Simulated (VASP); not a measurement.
Consider the following.

```xyz
16
Lattice="6.6249 0.0000 0.0000 0.0000 4.6845 0.0000 0.0000 0.0000 34.0737" Properties=species:S:1:pos:R:3 pbc="T T T"
Cd     6.2533     0.0000    24.6876
Cd     3.4425     2.3423    23.0552
Cd     0.0581     0.0000    20.5295
Cd     3.3563     2.3423    18.2474
Cd     0.0438     0.0000    15.8263
Cd     3.3706     2.3423    13.5442
Cd     0.1301     0.0000    11.0185
Cd     2.9409     2.3423     9.3861
Te     1.7633     0.0000    22.8626
Te     4.9223     2.3423    25.4806
Te     1.6955     0.0000    18.1864
Te     5.0085     2.3423    20.6057
Te     1.6960     0.0000    13.4680
Te     5.0079     2.3423    15.8873
Te     1.6098     0.0000     8.5931
Te     5.0758     2.3423    11.2111
```

These are PBE GGA, VASP's PBE PAW potentials (set 64) (plane waves; VASP) values and carry that method's errors. Settings: PREC = Normal, 400 eV cut-off, 3×4×1 Γ-centred mesh, Gaussian smearing of 0.050 eV, potentials Cd Te.

Unless said otherwise, spin-orbit coupling is left out, though it shifts the bands of the heavy elements here.

**Question.** What does the run give for the energy per atom (σ→0), band gap (on the k-mesh) with the smallest direct gap where there is one?

**Answer.** 
```yaml
band gap (on the k-mesh): 0.98 eV
smallest direct gap (on the k-mesh): 0.98 eV
energy per atom (σ→0): -2.350 eV/atom
```

The cell is a thin slab with vacuum, built from CdTe (zinc blende): (110) face.
